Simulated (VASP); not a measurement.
# Zn4Te3O (P4/mmm) in VASP: notebook, part 2 of 2

VASP 6.6.1.

## Step 3: Relaxation of cell and atoms, PBE

This run uses another cell than the first one, of 25.01 Å³/atom, 1.013 times its volume.

INCAR reads:

```
SYSTEM = Zn4Te3O
ALGO     = Fast           ! electronic algorithm
EDIFF    = 1E-4           ! SCF threshold, eV
EDIFFG   = -0.08          ! ionic threshold
ENCUT    = 520            ! plane-wave cutoff, eV
GGA      = PE             ! functional
IBRION   = 2              ! ionic algorithm
ISIF     = 3              ! what is computed and relaxed
ISMEAR   = 0              ! smearing method
LASPH    = .True.         ! aspherical terms in the spheres
LCHARG   = .False.        ! write CHGCAR
LREAL    = .False.        ! projectors in reciprocal space
LWAVE    = .False.        ! write WAVECAR
NELM     = 60             ! most SCF steps
NSW      = 24             ! ionic steps
PREC     = Normal         ! precision mode
SIGMA    = 0.15           ! smearing width, eV
```

KPOINTS reads:

```
k-points
0
Gamma
  3 3 2
  0 0 0
```

POSCAR reads:

```
Zn4Te3O
1.0
    5.0548354200      0.0000000000      0.0000000000
   -2.5274177100      4.3776158900      0.0000000000
    0.0000000000      0.0000000000      9.0413579700
Zn Te O
4 3 1
Direct
    0.3333333300      0.6666666700      0.0081117200
    0.6666666700      0.3333333300      0.0081117200
    0.3333333300      0.6666666700      0.2432188300
    0.6666666700      0.3333333300      0.2432188300
    0.3333333300      0.6666666700      0.7569010600
    0.6666666700      0.3333333300      0.7569010600
    0.0000000000      0.0000000000      0.5113647700
    0.0000000000      0.0000000000      0.9701351700
```

Potentials or basis: VASP PAW PBE potentials, release 64 (Zn, Te, O).

Launch:

```sh
$ cat potpaw_PBE.64/Zn/POTCAR potpaw_PBE.64/Te/POTCAR potpaw_PBE.64/O/POTCAR > POTCAR
$ mpirun -np 1 vasp_std > vasp.out
```

OUTCAR:

```text
SYSTEM = Zn4Te3O
   EDIFF = 1E-4
   EDIFFG = -0.08
   ENCUT = 520
   GGA = PE
   IBRION = 2
   ISIF = 3
   ISMEAR = 0
   LASPH = .True.
   LREAL = .False.
   NELM = 60
   NSW = 24
   PREC = Normal

 ion  position               nearest neighbor table
   1  0.333  0.667  0.008-   3 2.13   5 2.27   2 2.92   2 2.92   2 2.92
   2  0.667  0.333  0.008-   4 2.13   6 2.27   1 2.92   1 2.92   1 2.92
   3  0.333  0.667  0.243-   1 2.13   4 2.92   4 2.92   4 2.92
   4  0.667  0.333  0.243-   2 2.13   3 2.92   3 2.92   3 2.92
   5  0.333  0.667  0.757-   1 2.27   6 2.92   6 2.92   6 2.92   7 3.67   7 3.67   7 3.67
   6  0.667  0.333  0.757-   2 2.27   5 2.92   5 2.92   5 2.92   7 3.67   7 3.67   7 3.67
   7  0.000  0.000  0.511-   5 3.67   6 3.67   6 3.67   5 3.67   6 3.67   5 3.67
   8  0.000  0.000  0.970-

  LATTYP: Found a hexagonal cell.
 ALAT       =     5.0548354200
 C/A-ratio  =     1.7886552615

  Lattice vectors:

 A1 = (   5.0548354200,   0.0000000000,   0.0000000000)
 A2 = (  -2.5274177100,   4.3776158900,   0.0000000000)
 A3 = (   0.0000000000,   0.0000000000,   9.0413579700)

Analysis of symmetry for initial positions (statically):
=====================================================================
 Subroutine PRICEL returns:
 Original cell was already a primitive cell.

 Routine SETGRP: Setting up the symmetry group for a
 hexagonal supercell.

 Subroutine GETGRP returns: Found 12 space group operations
 (whereof 12 operations were pure point group operations)
 out of a pool of 24 trial point group operations.

The static configuration has the point symmetry C_6v.

Analysis of symmetry for dynamics (positions and initial velocities):
=====================================================================
 Subroutine PRICEL returns:
 Original cell was already a primitive cell.

 Routine SETGRP: Setting up the symmetry group for a
 hexagonal supercell.

 Subroutine GETGRP returns: Found 12 space group operations
 (whereof 12 operations were pure point group operations)
 out of a pool of 24 trial point group operations.

The dynamic configuration has the point symmetry C_6v.

 Subroutine INISYM returns: Found 12 space group operations
 (whereof 12 operations are pure point group operations),
 and found     1 'primitive' translations

----------------------------------------------------------------------------------------

                                     Primitive cell

  volume of cell :     200.0683

  direct lattice vectors                    reciprocal lattice vectors
     5.054835420  0.000000000  0.000000000     0.197830378  0.114217422  0.000000000
    -2.527417710  4.377615890  0.000000000     0.000000000  0.228434843  0.000000000
     0.000000000  0.000000000  9.041357970     0.000000000  0.000000000  0.110602854

  length of vectors
     5.054835420  5.054835424  9.041357970     0.228434844  0.228434843  0.110602854

  position of ions in fractional coordinates (direct lattice)
     0.333333330  0.666666670  0.008111720
     0.666666670  0.333333330  0.008111720
     0.333333330  0.666666670  0.243218830
     0.666666670  0.333333330  0.243218830
     0.333333330  0.666666670  0.756901060
     0.666666670  0.333333330  0.756901060
     0.000000000  0.000000000  0.511364770
     0.000000000  0.000000000  0.970135170

  ion indices of the primitive-cell ions
   primitive index   ion index
                 1           1
                 2           2
                 3           3
[... 49 lines left out ...]
   PREC   = normal    normal or accurate (medium, high low for compatibility)
   ISTART =      0    job   : 0-new  1-cont  2-samecut
   ICHARG =      2    charge: 1-file 2-atom 10-const
   ISPIN  =      1    spin polarized calculation?
   LNONCOLLINEAR =      F non collinear calculations
   LSORBIT =      F    spin-orbit coupling
   LASPH  =      T    aspherical Exc in radial PAW
   ENCUT  =  520.0 eV  38.22 Ry    6.18 a.u.   9.40  9.40 16.81*2*pi/ulx,y,z
   NELM   =     60;   NELMIN=  2; NELMDL= -5     # of ELM steps
   EDIFF  = 0.1E-03   stopping-criterion for ELM
   LREAL  =      F    real-space projection
   EDIFFG = -.8E-01   stopping-criterion for IOM
   NSW    =     24    number of steps for IOM
   IBRION =      2    ionic relax: 0-MD 1-quasi-New 2-CG
   NFREE  =      1    steps in history (QN), initial steepest desc. (CG)
   ISIF   =      3    stress and relaxation
   ISYM   =      2    0-nonsym 1-usesym 2-fastsym
   POTIM  = 0.5000    time-step for ionic-motion
   TEBEG  =    0.0;   TEEND  =   0.0 temperature during run
   PSTRESS=    0.0 pullay stress
   NELECT =      72.0000    total number of electrons
   NUPDOWN=      -1.0000    fix difference up-down
   EMIN   =  10.00;   EMAX   =-10.00  energy-range for DOS
   EFERMI =   0.00;   METHOD = LEGACY
   ISMEAR =     0;   SIGMA  =   0.15  broadening in eV -4-tet -1-fermi 0-gaus
   EFERMI_NEDOS =   21; number of points for ismear=-14 and -15
   IALGO  =     68    algorithm
   IMIX   =      4    mixing-type and parameters
     AMIX     =   0.40;   BMIX     =  1.00
     AMIX_MAG =   1.60;   BMIX_MAG =  1.00
  volume/ion in A,a.u.               =      25.01       168.77
  Fermi-wavevector in a.u.,A,eV,Ry     =   1.164464  2.200519 18.449192  1.355977
  Thomas-Fermi vector in A             =   2.301002
   LORBIT       =      0    0 simple, 1 ext, 2 COOP (PROOUT), +10 PAW based schemes
   GGA     = PE    functional components
   LHFCALC =     F    Hartree Fock is set to
   AEXX    =    0.0000 exact exchange contribution
   IVDW    =     0    specifies the selected vdW correction
   LEPSILON=     F    determine dielectric tensor
   LRPA    =     F    only Hartree local field effects (RPA)
 conjugate gradient relaxation of ions
 non-spin polarized calculation
 RMM-DIIS sequential band-by-band and
 Gauss-broadening in eV      SIGMA  =   0.15
  energy-cutoff  :      520.00
  volume of cell :      200.07
 maximum number of plane-waves:      5422
   NGX = 19   NGY = 19   NGZ = 33

--------------------------------------- Ionic step        1  -------------------------------------------

 number of electron      71.9999909 magnetization

 Free energy of the ion-electron system (eV)
  ---------------------------------------------------
  ext. energy  EPLUGINS =         0.00000000
  ---------------------------------------------------
  free energy    TOTEN  =       -13.71058890 eV

  energy without entropy =      -13.65757221  energy(sigma->0) =      -13.68408056

------------------------ aborting loop because EDIFF is reached ----------------------------------------

  FORCE on cell =-STRESS in cart. coord.  units (eV):
  Direction    XX          YY          ZZ          XY          YZ          ZX
  --------------------------------------------------------------------------------------
  -------------------------------------------------------------------------------------
  Total       -2.4408861     -2.4408861     25.4304563      0.0000000     -0.0000000      0.0000000
  in kB      -19.5469839    -19.5469840    203.6509309      0.0000000     -0.0000000      0.0000000
  external PRESSURE =      54.8523210 kB  Pullay stress =       0.0000000 kB
[... 107 lines left out ...]
  FREE ENERGIE OF THE ION-ELECTRON SYSTEM (eV)
  ---------------------------------------------------
  free  energy   TOTEN  =       -15.4826579251 eV

  energy  without entropy=      -15.4303254699  energy(sigma->0) =      -15.45649170

 E-fermi :   4.8411     XC(G=0): -10.1611

 val. band max:        4.8364833022   @ k =   0.0000   0.0000   0.0000
 cond. band min:       4.9207665180   @ k =   0.0000   0.0000   0.5000
 fundamental gap:      0.0842832158
 Fermi energy:         4.8411237485

 k-point     1 :       0.0000    0.0000    0.0000
  band No.  band energies     occupation
      1     -10.9464      2.00000
      2      -9.6417      2.00000
      3      -7.4297      2.00000
      4      -4.0432      2.00000
      5      -2.9716      2.00000
      6      -2.9716      2.00000
[... 265 lines left out ...]
     42       9.5841      0.00000
     43      10.3993      0.00000

[... ionic steps 4 to 20 ...]

--------------------------------------- Ionic step       21  -------------------------------------------

 number of electron      72.0000174 magnetization

------------------------ aborting loop because EDIFF is reached ----------------------------------------
[... 79 lines left out ...]
--------------------------------------- Ionic step       23  -------------------------------------------

 number of electron      72.0000188 magnetization

 Free energy of the ion-electron system (eV)
  ---------------------------------------------------
  ext. energy  EPLUGINS =         0.00000000
  ---------------------------------------------------
  free energy    TOTEN  =       -17.09708786 eV

  energy without entropy =      -17.05506977  energy(sigma->0) =      -17.07607881

 E-fermi :   3.5360     XC(G=0):  -9.5243

 val. band max:        3.4766535592   @ k =   0.3333   0.3333   0.0000
 cond. band min:       3.5397973780   @ k =   0.3333   0.3333   0.5000
 fundamental gap:      0.0631438188
 Fermi energy:         3.5359601934

 k-point     1 :       0.0000    0.0000    0.0000
  band No.  band energies     occupation
      1     -12.0046      2.00000
      2     -10.2419      2.00000
      3      -7.7785      2.00000
      4      -5.2359      2.00000
      5      -3.8883      2.00000
      6      -3.7201      2.00000
[... 300 lines left out ...]
  FREE ENERGIE OF THE ION-ELECTRON SYSTEM (eV)
  ---------------------------------------------------
  free  energy   TOTEN  =       -17.0970878573 eV

  energy  without entropy=      -17.0550697700  energy(sigma->0) =      -17.07607881

 reached required accuracy - stopping structural energy minimisation
```

Run time: 7.3 min. Hardware: 1 thread of Intel Xeon Platinum 8488C (Sapphire Rapids), shared host; peak memory 0.22 GiB.

What came out:

- Free energy: -17.0971 eV
- Relaxed volume: 23.86 Å³/atom
- Relaxed cell: a = 4.883 Å, b = 4.883 Å, c = 9.244 Å, α = 90.00°, β = 90.00°, γ = 120.00°
- Space group after relaxing (to 0.05 Å): P6mm (No. 183)
- Energy gained by relaxing: 423.3 meV/atom
- Ionic steps: 23
- Pressure after relaxing: 0.0 GPa
- Largest force after relaxing: 0.051 eV/Å
- Band gap on the k mesh: none (metal or under the smearing width)

Forces on the atoms (eV/Å):
```
Zn   0.000  0.000  0.032
Zn   0.000  0.000  0.032
Zn   0.000  0.000 -0.024
Zn   0.000  0.000 -0.024
Te   0.000  0.000  0.010
Te   0.000  0.000  0.010
Te   0.000  0.000 -0.051
O    0.000  0.000  0.015
```

Step by step:
```csv
step,energy change (eV),largest force (eV/Å),pressure (GPa),volume (Å³)
1,0.0000,3.8094,5.49,200.07
2,-1.5402,0.8936,-4.13,224.01
3,-1.7721,1.0457,-2.76,215.47
4,-2.0763,1.2483,-1.08,203.88
5,-2.2130,1.3875,0.70,194.09
6,-2.2266,1.4281,1.65,190.09
7,-2.4742,1.3581,1.01,187.94
8,-2.9573,0.9204,1.67,181.46
9,-2.7440,0.8926,4.92,168.32
10,-3.0393,1.0193,2.84,175.96
11,-3.1631,0.3265,-1.96,192.75
12,-3.2209,0.3499,-0.71,186.29
13,-3.2659,0.2445,0.30,183.24
14,-3.2688,0.2396,0.05,182.74
15,-3.2701,0.2274,0.30,181.74
16,-3.2704,0.2293,0.16,181.99
17,-3.2864,0.2112,0.38,182.50
18,-3.3272,0.1812,0.12,184.00
19,-3.3694,0.1409,0.56,186.93
20,-3.3819,0.1033,0.10,189.52
21,-3.3836,0.0739,-0.42,191.47
22,-3.3838,0.0819,-0.32,190.94
23,-3.3865,0.0508,-0.02,190.88
```

Final structure:
```cif
data_structure
_symmetry_space_group_name_H-M 'P 1'
_symmetry_Int_Tables_number 1
_cell_length_a 4.8828
_cell_length_b 4.8828
_cell_length_c 9.2443
_cell_angle_alpha 90.000
_cell_angle_beta 90.000
_cell_angle_gamma 120.000
_cell_volume 190.88
loop_
_atom_site_label
_atom_site_type_symbol
_atom_site_fract_x
_atom_site_fract_y
_atom_site_fract_z
_atom_site_occupancy
Zn1 Zn 0.33333 0.66667 0.02944 1
Zn2 Zn 0.66667 0.33333 0.02944 1
Zn3 Zn 0.33333 0.66667 0.30016 1
Zn4 Zn 0.66667 0.33333 0.30016 1
Te1 Te 0.33333 0.66667 0.74417 1
Te2 Te 0.66667 0.33333 0.74417 1
Te3 Te 0.00000 0.00000 0.40379 1
O1 O 0.00000 0.00000 0.94663 1
```

Levels at points of the mesh, in eV from the Fermi level:
| k point | band 32 | band 33 | band 34 | band 35 | band 36 | band 37 | band 38 | band 39 | band 40 | band 41 |
| --- | --- | --- | --- | --- | --- | --- | --- | --- | --- | --- |
| (0.00, 0.00, 0.00) | -1.44 | -1.44 | -0.84 | -0.74 | 0.04 | 0.58 | 0.58 | 0.59 | 1.13 | 1.13 |
| (0.00, 0.00, 0.50) | -1.56 | -1.56 | -0.80 | -0.59 | -0.11 | 0.61 | 0.61 | 0.85 | 1.03 | 1.03 |

Caveat: the k mesh is coarse (spacing up to 0.48 Å⁻¹), so the values aren't converged; the relaxation stopped at a loose force limit of 0.08 eV/Å, so its end isn't a converged minimum. Spin-orbit coupling is left out, which matters for the levels of Te.
